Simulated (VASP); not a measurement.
TiSe:

```
Ti Se
1.0
     3.40340    0.00000    0.00000
     0.00000    3.40340    0.00000
     0.00000    0.00000    3.40340
Ti Se
1 1
Direct
  0.00000 0.00000 0.00000
  0.50000 0.50000 0.50000
```

The cell comes from a database or a generator and needn't be the stable form of this composition.

Program: VASP 6.6.1. Alike in all runs: task single point; potentials or basis VASP PAW PBE potentials, release 64 (Ti_sv, Se); cell as given; k mesh 6 × 6 × 6; cutoff (eV) 520; smearing gaussian 0.05 eV.

Question: Order these runs on this cell by their pressure, lowest first.
A. level PBE+U; spin collinear, random start; U Ti d U = 3 eV
B. level PBE; spin collinear, ferromagnetic start
C. level PBE; spin collinear, ferromagnetic start; fixed moment (μB) 2

Answer: B (-14.0 GPa), A (-11.3 GPa), C (-8.4 GPa).

Caveats: the total moment is fixed, so each spin has its own Fermi level (some runs).

Wall-clock times with 2 atoms in the input: PBE single point (2 runs), 21 to 26 s each; PBE+U single point, 72 s. They ran on one MPI rank of AMD EPYC 9R45 (Zen 5). The times give a sense of scale, and aren't a controlled comparison. The hosts were shared with other jobs, which can slow a run.
